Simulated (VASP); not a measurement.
# Nd2SO2: phonons from a supercell, part 4 of 5

Wanted: whether Nd2SO2 is dynamically stable, and its vibrational spectrum. The start is a cell from a database of measured crystal structures.

VASP 6.6.1; PBEsol, 4f electrons in the core; plane waves and PAW (Nd_3, S, O).

Still holding for the runs below: The data set Nd_3 holds the 4f electrons frozen in the core, so no f bands or f moments appear.

So far. Step 2 (Relax the host): The run ended after 8 ionic steps, 0.169 eV below its first step, once forces and stress met EDIFFG = -0.02. Step 3 (Tight relaxation): The run ended after 3 ionic steps, 0.000 eV below its first step, once forces and stress met EDIFFG = -0.002.

### 5. Force constants in the supercell

System of this step: Nd2SO2. The structure is trigonal, space group P-3m1 (No. 164). The conventional cell has a = 3.933 Å, b = 3.933 Å, c = 6.751 Å, α = 90.00°, β = 90.00°, γ = 120.00°. Nearest to Nd lie 4 O at 2.35 to 2.36 Å and 3 S at 2.95 Å. S has 6 Nd at 2.95 Å nearest. Nearest to O lie 4 Nd at 2.35 to 2.36 Å. Farther neighbours and most contacts between anions are not listed.

Each independent atom is moved by 0.015 Å both ways; the forces give the force constants out to half the supercell.

Contents of INCAR:

```
SYSTEM = Nd2SO2
PREC = Accurate
ENCUT = 480
EDIFF = 1E-07
NELM = 120
ISMEAR = 0
SIGMA = 0.05
LREAL = .FALSE.
ALGO = Fast
GGA = PS
NBANDS = 100
LWAVE = .FALSE.
LCHARG = .FALSE.
KPAR = 4
IBRION = 6
NSW = 1
NFREE = 2
POTIM = 0.015
ISIF = 0
ADDGRID = .TRUE.
```

Contents of POSCAR:

```
Nd2SO2
1.0
   -5.8999982214      3.4063655613      6.7511437772
    5.8999982214     -3.4063655613      6.7511437772
    1.9666660738      3.4063655613     -6.7511437772
Nd S O
8 4 8
Direct
    0.5267138928      0.6933805595      0.5000000000
    0.0267138928      0.1933805595      0.5000000000
    0.0267138928      0.6933805595      0.0000000000
    0.5267138928      0.1933805595      0.0000000000
    0.4732861072      0.3066194405      0.5000000000
    0.9732861072      0.8066194405      0.5000000000
    0.9732861072      0.3066194405      0.0000000000
    0.4732861072      0.8066194405      0.0000000000
    0.0000000000      0.0000000000      0.0000000000
    0.5000000000      0.5000000000      0.0000000000
    0.5000000000      0.0000000000      0.5000000000
    0.0000000000      0.5000000000      0.5000000000
    0.3518324501      0.5184991168      0.5000000000
    0.8518324501      0.0184991169      0.5000000000
    0.8518324502      0.5184991169      0.0000000000
    0.3518324502      0.0184991169      0.0000000000
    0.6481675498      0.4815008832      0.5000000000
    0.1481675499      0.9815008832      0.5000000000
    0.1481675498      0.4815008832      0.0000000000
    0.6481675498      0.9815008832      0.0000000000
```

Contents of KPOINTS:

```
Automatic mesh
0
Gamma
4 4 4
0 0 0
```

PAW data sets: Nd_3, S and O (PBE family, release 64).

Command:

```bash
mpirun -np 4 vasp_std
```

What it wrote:

```text
[banner, memory and clock lines left out]
running    4 mpi-ranks, on    1 nodes
 distrk:  each k-point on    1 cores,    4 groups
 distr:  one band on    1 cores,    1 groups

 POSCAR found type information on POSCAR NdS O
 POSCAR found :  3 types and      20 ions
|                                                                             |
|               ----> ADVICE to this user running VASP <----                  |
|                                                                             |
|     You have a (more or less) 'large supercell' and for larger cells it     |
|     might be more efficient to use real-space projection operators.         |
|     Therefore, try LREAL= Auto in the INCAR file.                           |
|     Mind: For very accurate calculation, you might also keep the            |
|     reciprocal projection scheme (i.e. LREAL=.FALSE.).                      |
|                                                                             |

 [... a notice as in an earlier step ...]

 LDA part: xc-table for (Slater+PW92), standard interpolation
 POSCAR, INCAR and KPOINTS ok, starting setup
 FFT: planning ... GRIDC
 FFT: planning ... GRID_SOFT
 FFT: planning ... GRID
 WAVECAR not read
 entering main loop
       N       E                     dE             d eps       ncg     rms          rms(c)
DAV:   1     0.138870243375E+04    0.13887E+04   -0.75357E+04  4800   0.144E+03
DAV:   2    -0.387817464842E+02   -0.14275E+04   -0.13648E+04  5496   0.385E+02
DAV:   3    -0.173201486274E+03   -0.13442E+03   -0.13346E+03  6112   0.113E+02
DAV:   4    -0.181796358695E+03   -0.85949E+01   -0.85854E+01  8096   0.240E+01
DAV:   5    -0.182114026697E+03   -0.31767E+00   -0.31762E+00  6816   0.404E+00    0.306E+01
RMM:   6    -0.162854083244E+03    0.19260E+02   -0.91106E+01  4863   0.215E+01    0.157E+01
RMM:   7    -0.163349924326E+03   -0.49584E+00   -0.15714E+01  6405   0.753E+00    0.939E+00
RMM:   8    -0.163189515132E+03    0.16041E+00   -0.34288E+00  5992   0.537E+00    0.268E+00
RMM:   9    -0.163105877250E+03    0.83638E-01   -0.16245E+00  7072   0.255E+00    0.729E-01
RMM:  10    -0.163158771620E+03   -0.52894E-01   -0.56068E-01  7537   0.118E+00    0.556E-01
RMM:  11    -0.163171487455E+03   -0.12716E-01   -0.15882E-01  7648   0.726E-01    0.327E-01
RMM:  12    -0.163177229020E+03   -0.57416E-02   -0.49842E-02  7708   0.501E-01    0.293E-01
RMM:  13    -0.163178210221E+03   -0.98120E-03   -0.37314E-02  7634   0.384E-01    0.170E-01
RMM:  14    -0.163179426273E+03   -0.12161E-02   -0.14338E-02  8224   0.200E-01    0.139E-01
WARNING in EDDRMM: call to ZHEGV failed, returncode =   8  4     80
RMM:  15    -0.163180019850E+03   -0.59358E-03   -0.61293E-03  8351   0.124E-01    0.167E-01
RMM:  16    -0.163180694310E+03   -0.67446E-03   -0.35223E-03  8134   0.967E-02    0.268E-01
RMM:  17    -0.163180034721E+03    0.65959E-03   -0.27779E-03  6960   0.153E-01    0.494E-02
RMM:  18    -0.163180088078E+03   -0.53357E-04   -0.75302E-04  7344   0.720E-02    0.259E-02
WARNING in EDDRMM: call to ZHEGV failed, returncode =   6  3     38
WARNING in EDDRMM: call to ZHEGV failed, returncode =   8  4     38
WARNING in EDDRMM: call to ZHEGV failed, returncode =   6  3     14
RMM:  19    -0.163180105107E+03   -0.17029E-04   -0.14287E-04  8257   0.269E-02    0.317E-02
WARNING in EDDRMM: call to ZHEGV failed, returncode =   8  4     37
RMM:  20    -0.163180106694E+03   -0.15868E-05   -0.44952E-05  8276   0.125E-02    0.280E-02
 num prob  num prob  num prob  num prob  num prob  num prob  num prob  num prob  num prob  num prob  num prob  num prob  num prob  num prob  num prob  num prob  num prob  num prob  num prob  num prob  num prob  num prob  num prob  num prob  num prob  num prob  num prob  num prob  num prob WARNING in EDDRMM: call to ZHEGV failed, returncode =   8  4     74
 num prob  num prob  num prob  num prob  num prob  num prob  num prob  num prob  num prob  num prob WARNING in EDDRMM: call to ZHEGV failed, returncode =   8  4     41
 num prob  num prob  num prob  num prob RMM:  21    -0.163180107648E+03   -0.95427E-06   -0.18760E-05  7552   0.802E-03    0.266E-02
WARNING in EDDRMM: call to ZHEGV failed, returncode =   8  4     60
 num prob  num prob  num prob  num prob  num prob  num prob  num prob WARNING in EDDRMM: call to ZHEGV failed, returncode =   6  3     74
 num prob  num prob  num prob  num prob  num prob  num prob RMM:  22    -0.163180105041E+03    0.26075E-05   -0.95457E-06  7668   0.635E-03    0.222E-02
RMM:  23    -0.163180096766E+03    0.82749E-05   -0.21488E-05  8083   0.120E-02    0.655E-03
 num prob  num prob  num prob  num prob  num prob  num prob WARNING in EDDRMM: call to ZHEGV failed, returncode =   6  3     70
 num prob  num prob RMM:  24    -0.163180096873E+03   -0.10707E-06   -0.87866E-06  8074   0.544E-03    0.230E-03
 num prob  num prob  num prob  num prob  num prob  num prob  num prob  num prob  num prob  num prob  num prob  num prob  num prob  num prob  num prob  num prob  num prob  num prob  num prob  num prob  num prob  num prob  num prob  num prob  num prob  num prob  num prob  num prob  num prob  num prob  num prob  num prob  num prob  num prob  num prob  num prob  num prob  num prob  num prob  num prob  num prob  num prob  [...]
 num prob  num prob  num prob  num prob  num prob  num prob  num prob  num prob  num prob  num prob  num prob  num prob  num prob  num prob  num prob  num prob  num prob  num prob  num prob  num prob  num prob  num prob  num prob  num prob  num prob  num prob  num prob  num prob  num prob  num prob  num prob  num prob  num prob  num prob  num prob  num prob  num prob  num prob  num prob  num prob  num prob  num prob  [...]
 num prob  num prob  num prob  num prob  num prob  num prob  num prob  num prob  num prob  num prob  num prob  num prob  num prob  num prob  num prob  num prob  num prob  num prob  num prob  num prob  num prob  num prob  num prob  num prob  num prob  num prob  num prob  num prob  num prob  num prob  num prob  num prob  num prob  num prob  num prob  num prob  num prob  num prob  num prob  num prob  num prob  num prob  [...]
 num prob  num prob  num prob  num prob  num prob  num prob  num prob  num prob  num prob  num prob WARNING in EDDRMM: call to ZHEGV failed, returncode =   6  3     50
 num prob  num prob  num prob  num prob  num prob  num prob  num prob  num prob  num prob  num prob  num prob  num prob  num prob  num prob  num prob  num prob  num prob  num prob  num prob  num prob  num prob  num prob  num prob  num prob  num prob RMM:  27    -0.163180097489E+03    0.48252E-07   -0.91282E-07  4768   0.224E-03
   1 F= -.16318010E+03 E0= -.16318010E+03  d E =-.659830E-16
 Found     6 degrees of freedom:
[...]
num prob  num prob  num prob  num prob  num prob  num prob  num prob  num prob  num prob  num prob  num prob  num prob  num prob  num prob  num prob  num prob  num prob  num prob  num prob  num prob  num prob  num prob  num prob  num prob  num prob  num prob  num prob  num prob  num prob  num prob  num prob  num prob  num prob  num prob  num prob WARNING in EDDRMM: call to ZHEGV failed, returncode =   6  3     52
 num prob  num prob  num prob  num prob  num prob  num prob  num prob  num prob  num prob  num prob  num prob  num prob  num prob  num prob  num prob  num prob  num prob  num prob  num prob  num prob  num prob  num prob  num prob  num prob  num prob  num prob  num prob  num prob  num prob  num prob  num prob  num prob  num prob  num prob  num prob WARNING in EDDRMM: call to ZHEGV failed, returncode =   8  4     71
  11 F= -.16317905E+03 E0= -.16317905E+03  d E =-.215656E-11
[...]
WARNING in EDDRMM: call to ZHEGV failed, returncode =   6  3     68
WARNING in EDDRMM: call to ZHEGV failed, returncode =   8  4     56
[...]
WARNING in EDDRMM: call to ZHEGV failed, returncode =   8  4     52
WARNING in EDDRMM: call to ZHEGV failed, returncode =   8  4     76
[...]
WARNING in EDDRMM: call to ZHEGV failed, returncode =   6  3     44
[...]
WARNING in EDDRMM: call to ZHEGV failed, returncode =   6  3     79
[...]
num prob  num prob  num prob  num prob  num prob  num prob  num prob  num prob  num prob  num prob  num prob  num prob  num prob  num prob  num prob  num prob  num prob  num prob  num prob  num prob WARNING in EDDRMM: call to ZHEGV failed, returncode =   8  4     78
 num prob WARNING in EDDRMM: call to ZHEGV failed, returncode =   6  3     64
 num prob WARNING in EDDRMM: call to ZHEGV failed, returncode =   6  3     80
[...]
num prob  num prob  num prob  num prob  num prob  num prob  num prob  num prob  num prob  num prob  num prob  num prob WARNING in EDDRMM: call to ZHEGV failed, returncode =   8  4     62
[...]
num prob  num prob  num prob  num prob  num prob  num prob  num prob  num prob  num prob  num prob  num prob  num prob  num prob  num prob  num prob  num prob  num prob  num prob  num prob  num prob  num prob  num prob  num prob  num prob  num prob  num prob  num prob  num prob  num prob  num prob  num prob  num prob  num prob  num prob  num prob  num prob  num prob  num prob  num prob  num prob  num prob  num prob  num prob  num prob  num prob  num prob  num prob  num prob  num prob  num prob  num prob  num prob  num prob  num prob  num prob  num prob  num prob WARNING in EDDRMM: call to ZHEGV failed, returncode =   8  4     61
 num prob  num prob  num prob  num prob  num prob  num prob  num prob  num prob WARNING in EDDRMM: call to ZHEGV failed, returncode =   6  3     78
WARNING in EDDRMM: call to ZHEGV failed, returncode =   6  3     80
 num prob WARNING in EDDRMM: call to ZHEGV failed, returncode =   6  3     45
 num prob  num prob  num prob  num prob  num prob  num prob  num prob WARNING in EDDRMM: call to ZHEGV failed, returncode =   8  4     62
  12 F= -.16317905E+03 E0= -.16317905E+03  d E =-.902040E-12
 Finite differences progress:
  Degree of freedom:   6/  6
  Displacement:        1/  2
  Total:              11/ 12
 bond charge predicted
       N       E                     dE             d eps       ncg     rms          rms(c)
DAV:   1    -0.163173836717E+03    0.52172E-02   -0.50731E+00  5008   0.671E+00    0.256E-01
RMM:   2    -0.163178716021E+03   -0.48793E-02   -0.60582E-02  4800   0.755E-01    0.125E-01
RMM:   3    -0.163178989560E+03   -0.27354E-03   -0.95549E-03  6067   0.264E-01    0.659E-02
RMM:   4    -0.163179034210E+03   -0.44650E-04   -0.19639E-03  7122   0.105E-01    0.263E-02
RMM:   5    -0.163179091683E+03   -0.57473E-04   -0.70093E-04  7944   0.458E-02    0.159E-02
WARNING in EDDRMM: call to ZHEGV failed, returncode =   6  3     49
WARNING in EDDRMM: call to ZHEGV failed, returncode =   8  4     61
WARNING in EDDRMM: call to ZHEGV failed, returncode =   8  4     64
RMM:   6    -0.163179115743E+03   -0.24060E-04   -0.24560E-04  8321   0.259E-02    0.903E-03
 num prob WARNING in EDDRMM: call to ZHEGV failed, returncode =   8  4     54
WARNING in EDDRMM: call to ZHEGV failed, returncode =   8  4     53
RMM:   7    -0.163179125757E+03   -0.10014E-04   -0.10680E-04  8176   0.167E-02    0.709E-03
 num prob  num prob WARNING in EDDRMM: call to ZHEGV failed, returncode =   8  4     47
WARNING in EDDRMM: call to ZHEGV failed, returncode =   6  3     61
WARNING in EDDRMM: call to ZHEGV failed, returncode =   8  4     66
 num prob WARNING in EDDRMM: call to ZHEGV failed, returncode =   6  3     47
WARNING in EDDRMM: call to ZHEGV failed, returncode =   6  3     51
 num prob RMM:   8    -0.163179129656E+03   -0.38987E-05   -0.47150E-05  7879   0.117E-02    0.203E-03
 num prob  num prob  num prob  num prob  num prob  num prob  num prob  num prob  num prob  num prob  num prob  num prob  num prob  num prob  num prob  num prob  num prob  num prob  num prob  num prob  num prob  num prob  num prob  num prob  num prob  num prob  num prob  num prob RMM:   9    -0.163179131968E+03   -0.23120E-05   -0.23323E-05  7277   0.769E-03    0.144E-03
 num prob  num prob  num prob  num prob  num prob  num prob  num prob  num prob  num prob  num prob  num prob  num prob  num prob  num prob  num prob  num prob  num prob  num prob  num prob  num prob  num prob  num prob  num prob  num prob  num prob  num prob WARNING in EDDRMM: call to ZHEGV failed, returncode =   8  4     46
 num prob  num prob  num prob  num prob  num prob  num prob  num prob  num prob  num prob  num prob  num prob  num prob  num prob  num prob  num prob RMM:  10    -0.163179132941E+03   -0.97384E-06   -0.97651E-06  6517   0.525E-03    0.541E-04
 num prob  num prob  num prob  num prob  num prob  num prob  num prob  num prob  num prob  num prob  num prob  num prob  num prob  num prob  num prob  num prob  num prob  num prob  num prob  num prob  num prob  num prob  num prob  num prob  num prob  num prob  num prob  num prob  num prob  num prob  num prob  num prob  num prob  num prob  num prob  num prob  num prob  num prob  num prob  num prob  num prob  num prob  [...]
WARNING in EDDRMM: call to ZHEGV failed, returncode =   6  3     45
 num prob  num prob  num prob  num prob  num prob  num prob  num prob  num prob  num prob  num prob  num prob  num prob  num prob  num prob  num prob  num prob  num prob  num prob  num prob  num prob  num prob  num prob  num prob  num prob  num prob  num prob  num prob  num prob  num prob  num prob  num prob  num prob  num prob  num prob  num prob  num prob  num prob  num prob  num prob  num prob  num prob  num prob  [...]
 num prob  num prob  num prob  num prob  num prob  num prob  num prob  num prob  num prob  num prob  num prob  num prob  num prob  num prob WARNING in EDDRMM: call to ZHEGV failed, returncode =   6  3     63
 num prob  num prob  num prob  num prob  num prob  num prob RMM:  12    -0.163179133544E+03   -0.15612E-06   -0.16909E-06  4889   0.276E-03    0.346E-04
 num prob  num prob  num prob  num prob  num prob  num prob  num prob  num prob  num prob  num prob  num prob  num prob  num prob  num prob  num prob  num prob  num prob  num prob  num prob  num prob  num prob  num prob  num prob  num prob  num prob  num prob  num prob  num prob  num prob  num prob  num prob  num prob  num prob  num prob  num prob  num prob  num prob  num prob  num prob  num prob  num prob  num prob  [...]
  13 F= -.16317913E+03 E0= -.16317913E+03  d E =-.618507E-11
 Finite differences progress:
  Degree of freedom:   6/  6
  Displacement:        2/  2
  Total:              12/ 12
```

It took 2.5 h on 4 MPI ranks of Intel Xeon Platinum 8259CL at 2.50GHz (Skylake/Cascade Lake), shared host; peak memory 7.8 GiB.

(Part 4 of 5 ends here.)

[Lines on the potential files, build, host, timing and source positions are cut from VASP's logs without a mark.]

[Logs are printed without paths, hosts, clocks, repeated set-up lines and the standing remarks that a program may print on its own settings, such as how far it seeks lower states.]

[Hosts, paths, dates, database ids (printed as entryN), source tags and the programs' standing remarks are cut or masked in the printed files.]

[Runs that stopped without an error message from VASP are left out.]
